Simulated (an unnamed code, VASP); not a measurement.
Two plane-wave programs on HgSe

```
Hg Se
1.0
     4.42978    0.00000    0.00000
    -2.21489    3.83630    0.00000
     0.00000    0.00000   28.00000
Hg Se
1 1
Cartesian
  0.0000 2.5575 14.2041
  2.2149 1.2788 13.7959
```

The cell was built by a generator and needn't be a form met in nature.

Alike in both runs: functional PBE; dispersion D3(BJ); k mesh 12 × 12 × 1; occupations gaussian, width 0.1 eV; no spin polarisation.

The unnamed code relaxed the structure, and its values are those at the end. VASP's run is a single point on that final structure, the one shown.

|  | VASP | unnamed code |
| --- | --- | --- |
| version | VASP 6.6.1 | unnamed code |
| potentials or method | VASP PAW PBE potentials, release 64 (Hg, Se) | scalar-relativistic, plane waves, PAW |
| plane-wave cutoff (eV) | 520 | 420 |
| valence electrons in the cell | 18 | 36 |

```csv
,VASP,unnamed code,unnamed code less VASP
gap on the k mesh at the Fermi level (eV),none,none,-
rms of the force components (eV/Å),0.013,0.003,-0.0104
```

A gap of «none» marks a metal or a gap that the smearing closes. The two sets of potentials don't hold the same shells in valence.

Spin-orbit coupling is left out, which matters for the levels of Hg.
